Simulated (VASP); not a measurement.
```
CuZn
1.0
    2.90691     0.00000     0.00000
    0.00000     2.90691     0.00000
    0.00000     0.00000     2.90691
Zn Cu
1 1
Direct
  0.50000   0.50000   0.50000
  0.00000   0.00000   0.00000
```

Calculation: PBEsol GGA, VASP's PBE PAW potentials (set 64) (plane waves; VASP 6.6.1). Numerical set-up: 480 eV cut-off, 16×16×16 Γ-centred mesh, first-order Methfessel-Paxton smearing of 0.10 eV, potentials Zn Cu.

Each row applies one change to this cell, which was relaxed at other settings and keeps the small stress of the first row; at a fixed cut-off the stress holds a Pulay part, so it need not integrate to ΔE exactly. Stress is in GPa, positive when the cell is compressed.

```tsv
change	ΔE (meV/atom)	σxx	σyy	σzz	largest shear component, with its sign (GPa)	largest force (eV/Å)
none	0.0	0.71	0.71	0.71	0.00	0.000
uniaxial strain of +0.5 % along z	-0.3	-0.02	-0.02	0.13	0.00	0.000
uniaxial strain of -0.5 % along z	0.4	1.52	1.52	1.24	0.00	0.000
uniaxial strain of +1.0 % along z	-0.3	-0.66	-0.66	-0.60	0.00	0.000
uniaxial strain of -1.0 % along z	1.1	2.28	2.28	1.90	0.00	0.000
uniaxial strain of +1.5 % along z	0.0	-1.29	-1.29	-1.29	0.00	0.000
uniaxial strain of -1.5 % along z	2.0	2.97	2.97	2.73	0.00	0.000
uniaxial strain of +2.0 % along z	0.5	-1.95	-1.95	-1.86	0.00	0.000
uniaxial strain of -2.0 % along z	(withheld)	(withheld)	(withheld)	(withheld)	(withheld)	(withheld)
uniaxial strain of +2.5 % along z	1.2	-2.60	-2.60	-2.36	0.00	0.000
uniaxial strain of -2.5 % along z	(withheld)	(withheld)	(withheld)	(withheld)	(withheld)	(withheld)
uniaxial strain of +3.0 % along z	2.1	-3.20	-3.20	-2.92	0.00	0.000
uniaxial strain of -3.0 % along z	7.0	5.31	5.31	5.38	0.00	0.000
```

Question: What belongs in the gaps?

Answer: 
- uniaxial strain of -2.0 % along z, ΔE (meV/atom): 3.4
- uniaxial strain of -2.0 % along z, σxx: 3.72
- uniaxial strain of -2.0 % along z, σyy: 3.72
- uniaxial strain of -2.0 % along z, σzz: 3.65
- uniaxial strain of -2.0 % along z, largest shear component, with its sign (GPa): 0.00
- uniaxial strain of -2.0 % along z, largest force (eV/Å): 0.000
- uniaxial strain of -2.5 % along z, ΔE (meV/atom): 5.1
- uniaxial strain of -2.5 % along z, σxx: 4.50
- uniaxial strain of -2.5 % along z, σyy: 4.50
- uniaxial strain of -2.5 % along z, σzz: 4.51
- uniaxial strain of -2.5 % along z, largest shear component, with its sign (GPa): 0.00
- uniaxial strain of -2.5 % along z, largest force (eV/Å): 0.000

Failed runs are left out, and for metals the shear rows, which the mesh's noise covers. The small difference between σzz and σxx is a shear response too and should not be trusted on this one mesh: at small strain it would imply C11 < C12, whereas real β-brass has a small positive C11 − C12.

The compound is CuZn in the CsCl type structure. The electron count is odd and the run is not spin-polarised, which forces a metal.
